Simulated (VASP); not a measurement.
A convergence study with VASP on Fe3Ge (space group Pm-3m): one setting is varied, all else stays as given below, so the limit is that of these other settings. Each run relaxes cell and ions from the cell shown. The basis is that of the starting cell, so low cut-offs carry a Pulay error.

```
CELL_PARAMETERS angstrom
      3.66050     0.00000     0.00000
      0.00000     3.66050     0.00000
      0.00000     0.00000     3.66050
ATOMIC_POSITIONS crystal
  Fe 0.00000 0.50000 0.50000
  Fe 0.50000 0.00000 0.50000
  Fe 0.50000 0.50000 0.00000
  Ge 0.00000 0.00000 0.00000
```

These are PBEsol GGA, VASP's PBE PAW potentials (set 64) (plane waves; VASP) values and carry that method's errors. The tightest run used: 700 eV cut-off, 7×7×7 Γ-centred mesh, first-order Methfessel-Paxton smearing of 0.10 eV, potentials Fe Ge_d.

Question: The settings run are ENCUT = 250; ENCUT = 300; ENCUT = 350; ENCUT = 400; ENCUT = 450; ENCUT = 500; ENCUT = 550; ENCUT = 600; ENCUT = 650; ENCUT = 700. From which on does the relaxed volume stay within 0.02 Å³/atom of the tightest run?

Answer: From ENCUT = 450 on: it is off by 0.008 there and by no more than 0.02 in any finer run, while ENCUT = 400 is off by 0.026.
```
setting      relaxed volume (Å³/atom)  E (eV/atom)  moment (μB)  plane waves  difference judged (Å³/atom)
-----------  ------------------------  -----------  -----------  -----------  ---------------------------
ENCUT = 250                    11.126      -8.0970        6.122          461                        0.388
ENCUT = 300                    11.498      -8.0665        6.238          588                        0.016
ENCUT = 350                    11.487      -8.0642        6.237          739                        0.027
ENCUT = 400                    11.488      -8.0619        6.237          911                        0.026
ENCUT = 450                    11.507      -8.0597        6.239         1073                        0.008
ENCUT = 500                    11.515      -8.0590        6.239         1265                        0.001
ENCUT = 550                    11.513      -8.0590        6.239         1448                        0.001
ENCUT = 600                    11.512      -8.0590        6.239         1659                        0.003
ENCUT = 650                    11.513      -8.0589        6.239         1861                        0.002
ENCUT = 700                    11.514      -8.0588        6.239         2103                        0.000
```

Left out are rungs that failed or repeat a setting and relaxations that didn't move; long series are thinned to 24 rows.

The structure comes from a computed database's Fe3Ge entry (Pm-3m); how it stands against other phases isn't given here. The spin order is the one that the start imposed; others were not tried in this run.
